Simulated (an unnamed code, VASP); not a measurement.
# Cross-check of Ag between VASP and the unnamed code

Wanted: the spread between two codes on one cell, functional and k mesh. The structure shown is the end of the unnamed-code relaxation below.

Method: plane waves, with VASP 6.6.1 beside it; PBEsol, in the unnamed code.

## Step 1: The structure

The cell holds 3 atoms: 3 Ag. Its edges and angles: a = 2.827 Å, b = 2.827 Å, c = 33.222 Å, α = 90.0°, β = 90.0°, γ = 120.0°. It derives from Ag. Vacuum lies along c. The height across the vacuum is the one that the program set for its solve, not the one typed.

## Step 2: unnamed code: relaxation, PBEsol

The unnamed code runs on its PAW soft_1 files.

This run makes the geometry at which the two programs are then compared.

input.yaml reads:

```yaml
crystal:
  lattice:
    - [2.885, 0.0, 0.0]
    - [-1.4425, 2.49848, 0.0]
    - [0.0, 0.0, 17.71118]
  atoms:
    - { symbol: Ag, position: [0.0, 0.0, 0.367] }
    - { symbol: Ag, position: [0.333333, 0.666667, 0.5] }
    - { symbol: Ag, position: [0.666667, 0.333333, 0.633] }
  periodic: [true, true, false]
kpoints:
  mp_grid: { grid: [18, 18, 1] }
hamiltonian:
  xc: pbesol
  pseudopotentials: { kind: paw, paw: { folder: soft_1 }, xc_functional: pbe }
scf:
  occupations: { method: gaussian, width: 0.1 }
output:
  forces: true
  stress: true
  eigenvalues: true
  write_density: true
  write_potential: true
  elf: true
  volumetric_format: npy
relax:
  adjacent_minimum: "off"
  f_tol: 0.005
  max_steps: 80
  cell: { stress_2d_tol: 0.02 }
```

On the command line:

```
dft run input.yaml --threads 4 --pin off --max-ram 16384MiB --backend cpu --events-out ev --progress --plain --runs-dir out
```

Numbers of over 12 decimals in the logs are rounded to 6 here.

Log:

```text
Warning: crystal.periodic: the lattice vector that does not repeat stood 0.000° off the slab's normal, 17.711 Å along it as the deck builds it. The run solves the slab on a vector along the normal, 33.222 Å long, with every atom where it was (on the deck's vector they left 13.00 Å outside them, and the widest stretch free of ions among them is 2.36 Å). A fractional position that the run reports is one of the run's ce [...]
Warning: the atoms were moved onto the symmetric positions of the space group found under crystal.symmetry.tolerance 1.0e-5 (fractional; no operation is sought that the atoms, as they stand in a round, miss by more than twice it, and no atom is moved by as much as it), and the run uses the moved positions. Before a round's move an operation carried an atom to 3.33e-6 Å from where it should land, the largest such dist [...]
[...]
SCF iter   7: F=-22566.008698 eV  HF=-22566.008698 eV  |F-HF|=9.58e-9  |Δ(HF+E_count)|=   1.44e-9  Δρ=8.54e-7  dr2=1.26e-9  ethr=2.62e-11  ⟨swp⟩=11.4  Hψ=10840  notcnv=0
SCF 4 converged in 7 iterations: F = -22566.008698 eV  dr2 = 1.26e-9
relax step   4: F+E_penalty+E_count = -22566.00869812 eV  Δ(F+E_penalty+E_count) = -7.843e-4 eV  max|allowed force component| = 7.110e-3 eV/Å  Δτ_max = 0.0071 Å  P = -0.138 N/m  Ω = 230.436 Å³  energy of the carried Pulay correction = +8.006e-4 eV  fix = [c, alpha, beta]  reactions: c -0.000 N/m  (7 SCF iters, dr2 threshold 2.27e-7 eV, accepted)
[...]
relax step   5: F+E_penalty+E_count = -22566.00883347 eV  Δ(F+E_penalty+E_count) = -1.354e-4 eV  max|allowed force component| = 6.056e-4 eV/Å  Δτ_max = 0.0041 Å  P = -0.008 N/m  Ω = 229.981 Å³  energy of the carried Pulay correction = +8.418e-4 eV  fix = [c, alpha, beta]  reactions: c -0.000 N/m  (8 SCF iters, dr2 threshold 2.20e-8 eV, accepted)
[...]
relax step   6: F+E_penalty+E_count = -22566.00788507 eV  Δ(F+E_penalty+E_count) = +9.484e-4 eV  max|allowed force component| = 9.263e-4 eV/Å  Δτ_max = 0.0000 Å  P = +0.004 N/m  Ω = 229.981 Å³  fix = [c, alpha, beta]  reactions: c +0.000 N/m  stress off target by 4.41e-3 N/m on what of the cell is left free  SCF on the basis re-selected at this cell (its energy is not comparable with the rows above)  (7 SCF iters)
basis re-selected at this cell: Δ(F+E_penalty+E_count) = +9.484e-4 eV, ΔP = +0.012 N/m vs the last step (what re-selecting the basis moved, of the pressure what is left beyond the Pulay correction that the steps carried, after the strain that the cell walked since its last selection, with what the two solves' SCF thresholds leave and, on support functions, any second-order correction that the steps lacked; it is no m [...]
SCF converged after 7 iterations
Free energy (F): -22566.007885 eV
Harris-Foulkes:  -22566.007885 eV  (|F-HF|=0.00e0)
Internal energy: -22565.997567 eV  (E = F + TS)
E sigma→0 (E₀):  -22566.002726 eV
Entropy (-TS):   -0.010318 eV (-3.439 meV/atom)
Fermi energy:    -4.600070 eV
--- Per-component energies (eV) ---
  E_band       = -1951.186159
  E_kinetic    = 1403.760525
  E_local      = -263278.378701  (includes V_loc(G=0)·N_el)
  E_nonlocal   = 104.343023
  E_hartree    = 130961.034759
  E_xc         = -473.175463
  E_vxc        = -601.274329  (∫ρ·V_xc dr)
  E_paw        = -11664.623638  (= ΣΔE_a)
  E_vpaw       = -1501.707515  (= ΣTr[D̂ρ^β])
  E_aug_tail   = 0.001061  (compensation charges beyond the density's cutoff)
  E_ewald      = 120380.072647
  E_core_change = 0.968220  (= ΣΔE_core)
  E_smearing   = -0.010318  (= −TS)
  E_closure    = 0.000000  (closes the sum)
  Σ components = -22566.007885   (vs F -22566.007885, Δ=0.00e0)
--- Forces (eV/Å), atoms counted from 1 ---
  atom   1  Ag     0.00000000     0.00000000    -0.00092626
  atom   2  Ag    -0.00000000     0.00000000     0.00000000
  atom   3  Ag    -0.00000000    -0.00000000     0.00092626
  max |Σ_I F_I| component: 2.89e-18 eV/Å
--- 2D stress c σ (N/m, compression-positive) ---
        0.004408      -0.000000       0.000000
       -0.000000       0.004408       0.000000
        0.000000       0.000000       0.000000
  P = ½ c Tr σ = 0.0044 N/m
--- Band table (eV; the first three rows and the last of 37) ---
  k-point 0: bands = ["-96.6154", "-96.3869", "-96.3867", "-60.1315", "-60.0271", "-60.0271", "-59.8558", "-59.8392", "-59.8132", "-59.8132", "-59.8128", "-59.8128", "-12.2192", "-11.1479", "-11.0735", "-9.5956", "-9.4720", "-9.4720", "-9.2670", "-9.2670", "-9.1519", "-9.1519", "-8.8951", "-8.3436", "-8.3436", "-7.9875", "-7.9875", "-7.6435", "-7.6435", "-6.1645", "-4.4734", "-0.3887 (-0.3965°)", "-0.0906 (-0.1309°)", "0.6764", "0.9733"]
  k-point 1: bands = ["-96.6149", "-96.3865", "-96.3862", "-60.1306", "-60.0322", "-60.0284", "-59.8550", "-59.8391", "-59.8179", "-59.8177", "-59.8145", "-59.8140", "-12.1299", "-11.0841", "-10.9913", "-9.5889", "-9.5099", "-9.4241", "-9.3298", "-9.2280", "-9.1722", "-9.1030", "-8.9389", "-8.3624", "-8.3322", "-8.0595", "-7.9893", "-7.6939", "-7.6420", "-6.0382", "-4.2796", "-0.3207 (-0.3281°)", "-0.0108 (-0.0516°)", "0.7470", "1.0520"]
  k-point 2: bands = ["-96.6135", "-96.3851", "-96.3849", "-60.1281", "-60.0469", "-60.0320", "-59.8528", "-59.8394", "-59.8319", "-59.8309", "-59.8180", "-59.8175", "-11.8733", "-10.9095", "-10.7628", "-9.6141", "-9.5871", "-9.4761", "-9.2859", "-9.2070", "-9.1208", "-9.0464", "-8.9597", "-8.4028", "-8.3944", "-8.2179", "-7.9983", "-7.7107", "-7.6378", "-5.7122", "-3.7659", "-0.1171 (-0.1235°)", "0.2287 (0.1864°)", "0.9596", "1.2880"]
  k-point 36: bands = ["-96.5973", "-96.3690", "-96.3690", "-60.1438", "-60.1438", "-60.1009", "-59.9273", "-59.9263", "-59.9263", "-59.9194", "-59.8316", "-59.8316", "-10.2829", "-10.2829", "-10.2290", "-9.8307", "-9.8307", "-9.3175", "-9.0623", "-9.0583", "-9.0580", "-9.0580", "-8.4478", "-8.4478", "-7.8227", "-7.8227", "-7.7003", "-0.7431", "-0.7431", "-0.5557", "0.2670", "1.2177", "1.2177", "2.6694", "2.6694"]
  ° read free of the cell's end (the report's vacuum.weakly_bound_levels)
--- Relaxed structure (5 steps of the walk, 5 accepted, 1 SCFs on fresh bases) ---
  F+E_penalty+E_count = -22566.00788507 eV   max|allowed force component| = 9.263e-4 eV/Å   (the final SCF, on the basis selected at the relaxed cell)
  cell:  # Å, volume = 229.9807 Å³
    - [2.827257, 0, 0]
    - [-1.413628, 2.448476, 0]
    - [0, 0, 33.22234776]
  atoms:
    - { symbol: Ag, position: [0, 0, 0.195874] }
    - { symbol: Ag, position: [0.333333, 0.666667, 0.266555] }
    - { symbol: Ag, position: [0.666667, 0.333333, 0.337236] }
```

The job ended after 48 s (4 threads of Arm Neoverse V1, shared host; peak memory 0.67 GiB).

Reading the cycles: dr2 is the Hartree energy of the density residual (eV), the measure of convergence; HF is the Harris–Foulkes estimate of the energy, which meets the free energy F at convergence.

## Step 3: VASP: single point, PBEsol, pair 1

The same cell, functional, mesh and smearing now go to VASP, with its own data sets.

Lines of VASP's logs that name or quote its potential files are left out.

INCAR reads:

```
SYSTEM = Ag
PREC = Accurate
ENCUT = 400
EDIFF = 1E-06
NELM = 120
ISMEAR = 0
SIGMA = 0.1
LREAL = .FALSE.
ALGO = Normal
GGA = PS
NBANDS = 22
LASPH = .TRUE.
LORBIT = 11
LWAVE = .FALSE.
LCHARG = .FALSE.
ISIF = 2
LDIPOL = .TRUE.
IDIPOL = 3
DIPOL = 0.5 0.5 0.267
LVHAR = .TRUE.
GGA_COMPAT = .FALSE.
NELMDL = -8
KPAR = 2
```

POSCAR reads:

```
Ag
1.0
    2.8272567473      0.0000000000      0.0000000000
   -1.4136283736      2.4484761661      0.0000000000
    0.0000000000      0.0000000000     33.2223477600
Ag
3
Direct
    0.0000000000      0.0000000000      0.1958739990
    0.3333333333      0.6666666667      0.2665552135
    0.6666666667      0.3333333333      0.3372364280
```

KPOINTS reads:

```
Automatic mesh
0
Gamma
18 18 1
0 0 0
```

PAW data sets: Ag (PBE family, release 64).

On the command line:

```
mpirun -np 2 vasp_std
```

Log:

```text
[banner, memory and clock lines left out]
running    2 mpi-ranks, on    1 nodes
 distrk:  each k-point on    1 cores,    2 groups
 distr:  one band on    1 cores,    1 groups

 POSCAR found type information on POSCAR Ag
 POSCAR found :  1 types and       3 ions
|                                                                             |
|               ----> ADVICE to this user running VASP <----                  |
|                                                                             |
|     You enforced a specific xc type in the INCAR file but a different       |
|     [... a line on the potential file left out ...]
|     I HOPE YOU KNOW WHAT YOU ARE DOING!                                     |
|                                                                             |

 LDA part: xc-table for (Slater+PW92), standard interpolation
 POSCAR, INCAR and KPOINTS ok, starting setup
 FFT: planning ... GRIDC
 FFT: planning ... GRID_SOFT
 FFT: planning ... GRID
 WAVECAR not read
 entering main loop
       N       E                     dE             d eps       ncg     rms          rms(c)
DAV:   1     0.184280671689E+03    0.18428E+03   -0.11547E+04  1682   0.948E+02
DAV:   2    -0.367301643096E+01   -0.18795E+03   -0.17891E+03  2122   0.226E+02
DAV:   3    -0.987728569691E+01   -0.62043E+01   -0.61453E+01  1874   0.463E+01
DAV:   4    -0.993453273276E+01   -0.57247E-01   -0.57230E-01  2088   0.482E+00
DAV:   5    -0.993542652730E+01   -0.89379E-03   -0.89376E-03  2008   0.530E-01
DAV:   6    -0.993545482295E+01   -0.28296E-04   -0.28296E-04  2148   0.843E-02
DAV:   7    -0.993545579730E+01   -0.97435E-06   -0.97437E-06  1832   0.137E-02
DAV:   8    -0.993545583879E+01   -0.41496E-07   -0.41518E-07  1224   0.291E-03    0.928E+00
DAV:   9    -0.907517428732E+01    0.86028E+00   -0.31049E+00  1760   0.155E+01    0.570E+00
DAV:  10    -0.904340351205E+01    0.31771E-01   -0.60367E-02  1794   0.152E+00    0.290E+00
DAV:  11    -0.903426570259E+01    0.91378E-02   -0.50434E-03  1850   0.128E+00    0.172E-01
DAV:  12    -0.903401062935E+01    0.25507E-03   -0.11431E-03  1962   0.679E-01    0.455E-02
DAV:  13    -0.903399403715E+01    0.16592E-04   -0.19313E-04  1920   0.121E-01    0.277E-02
DAV:  14    -0.903394654017E+01    0.47497E-04   -0.11045E-04  1796   0.151E-01    0.234E-02
DAV:  15    -0.903392705672E+01    0.19483E-04   -0.32732E-05  1862   0.943E-02    0.731E-03
DAV:  16    -0.903394416516E+01   -0.17108E-04   -0.22493E-05  1806   0.193E-02    0.529E-03
DAV:  17    -0.903396898032E+01   -0.24815E-04   -0.52084E-06  1514   0.148E-02    0.264E-03
DAV:  18    -0.903403045661E+01   -0.61476E-04   -0.40800E-06  1282   0.775E-03    0.153E-03
DAV:  19    -0.903404822195E+01   -0.17765E-04   -0.64790E-07  1246   0.595E-03    0.826E-04
DAV:  20    -0.903406414238E+01   -0.15920E-04   -0.11121E-06  1132   0.330E-03    0.355E-04
DAV:  21    -0.903406781525E+01   -0.36729E-05   -0.54555E-08  1216   0.101E-03    0.163E-04
DAV:  22    -0.903406940805E+01   -0.15928E-05   -0.39253E-08  1090   0.464E-04    0.108E-04
DAV:  23    -0.903407003275E+01   -0.62471E-06   -0.84902E-09  1150   0.334E-04
   1 F= -.90340700E+01 E0= -.90290078E+01  d E =-.101246E-01
```

Parts of OUTCAR (step 3):

```text
ion  position               nearest neighbor table
   1  0.000  0.000  0.196-   2 2.86   2 2.86   2 2.86
   2  0.333  0.667  0.267-   3 2.86   1 2.86   3 2.86   1 2.86   1 2.86   3 2.86
   3  0.667  0.333  0.337-   2 2.86   2 2.86   2 2.86

  LATTYP: Found a hexagonal cell.
 ALAT       =     2.8272567473
 C/A-ratio  =    11.7507360418

 Subroutine GETGRP returns: Found 12 space group operations
 (whereof  6 operations were pure point group operations)

The static configuration has the point symmetry C_3v.
 The point group associated with its full space group is D_3d.

 Found     37 irreducible k-points:

   k-points           NKPTS =     37   k-points in BZ     NKDIM =     37   number of bands    NBANDS=     22

   dimension x,y,z NGX =    18 NGY =   18 NGZ =  224
   dimension x,y,z NGXF=    36 NGYF=   36 NGZF=  448

   ENCUT  =  400.0 eV  29.40 Ry    5.42 a.u.   4.61  4.61 54.18*2*pi/ulx,y,z

   NELECT =      33.0000    total number of electrons

 k-points in reciprocal lattice and weights: Automatic mesh
   0.00000000  0.00000000  0.00000000       0.003
   0.05555556  0.00000000  0.00000000       0.019
   0.11111111  0.00000000  0.00000000       0.019
   0.16666667  0.00000000  0.00000000       0.019
   0.22222222  0.00000000  0.00000000       0.019
   0.27777778  0.00000000  0.00000000       0.019
   0.33333333  0.00000000  0.00000000       0.019
   0.38888889  0.00000000  0.00000000       0.019
   0.44444444  0.00000000  0.00000000       0.019
[...]
0.33333333  0.27777778  0.00000000       0.037
   0.33333333  0.33333333  0.00000000       0.006

 dipolmoment           0.000000      0.000000      0.000002 electrons x Angstroem

 average (electrostatic) potential at core
       1 -80.6060       2 -80.8310       3 -80.6060

 E-fermi :  -1.7038

 k-point     1 :       0.0000    0.0000    0.0000
  band No.  band energies     occupation
    ...
     14      -5.1124      2.00000
     15      -5.1124      2.00000
     16      -4.7690      2.00000
     17      -4.7690      2.00000
     18      -3.2680      2.00000
     19      -1.5699      0.05830
     20       2.4919      0.00000
     21       2.7550      0.00000
     22       2.9518      0.00000

 k-point     2 :       0.0556    0.0000    0.0000
  band No.  band energies     occupation
    ...
     14      -5.1834      2.00000
     15      -5.1141      2.00000
     16      -4.8178      2.00000
     17      -4.7675      2.00000
     18      -3.1425      2.00000
     19      -1.3771      0.00000
     20       2.5607      0.00000
     21       2.8343      0.00000
     22       3.0275      0.00000

 k-point     3 :       0.1111    0.0000    0.0000
  band No.  band energies     occupation
    ...
     14      -5.3403      2.00000
     15      -5.1230      2.00000
     16      -4.8304      2.00000
     17      -4.7634      2.00000
     18      -2.8175      2.00000
     19      -0.8650      0.00000
     20       2.7665      0.00000
     21       3.0724      0.00000
     22       3.2547      0.00000

  Total       -0.1823690     -0.1823690     -0.1749563     -0.0000000      0.0000000      0.0000000
  in kB       -1.2704867     -1.2704867     -1.2188455     -0.0000000      0.0000000      0.0000000
  external PRESSURE =      -1.2532730 kB  Pullay stress =       0.0000000 kB

  energy-cutoff  :      400.00
  volume of cell :      229.98
      direct lattice vectors                 reciprocal lattice vectors
     2.827256747  0.000000000  0.000000000     0.353699748  0.204208645  0.000000000
    -1.413628374  2.448476166  0.000000000     0.000000000  0.408417290  0.000000000
     0.000000000  0.000000000 33.222347760     0.000000000  0.000000000  0.030100221

 POSITION                                       TOTAL-FORCE (eV/Angst)
 -----------------------------------------------------------------------------------
      0.00000      0.00000      6.50739        -0.000000     -0.000000      0.008322
     -0.00000      1.63232      8.85559         0.000000     -0.000000     -0.000000
      1.41363      0.81616     11.20379         0.000000      0.000000     -0.008322
 -----------------------------------------------------------------------------------
    total drift:                                0.000000     -0.000000      0.000182

  FREE ENERGIE OF THE ION-ELECTRON SYSTEM (eV)
  ---------------------------------------------------
  free  energy   TOTEN  =        -9.0340700328 eV

  energy  without entropy=       -9.0239454778  energy(sigma->0) =       -9.02900776

 vacuum level on the upper side and lower side of the slab         2.892         2.892

 total charge
# of ion       s       p       d       tot
------------------------------------------
    1        0.439   0.251   9.166   9.856
    2        0.430   0.319   9.165   9.913
    3        0.439   0.251   9.166   9.856
--------------------------------------------------
tot          1.308   0.821  27.496  29.626

[... 3 further parts left out ...]
```

The run ends at a pressure of -0.13 GPa, with forces up to 0.0083 eV/Å.

(Continued in part 2 of 2.)

[Lines on the potential files, build, host, timing and source positions are cut from VASP's logs without a mark.]

[Logs are printed without paths, hosts, clocks, repeated set-up lines and the standing remarks that a program may print on its own settings, such as how far it seeks lower states.]

[Hosts, paths, dates, database ids (printed as entryN), source tags and the programs' standing remarks are cut or masked in the printed files.]

[VASP runs that did not converge can be left out without a line of their own.]
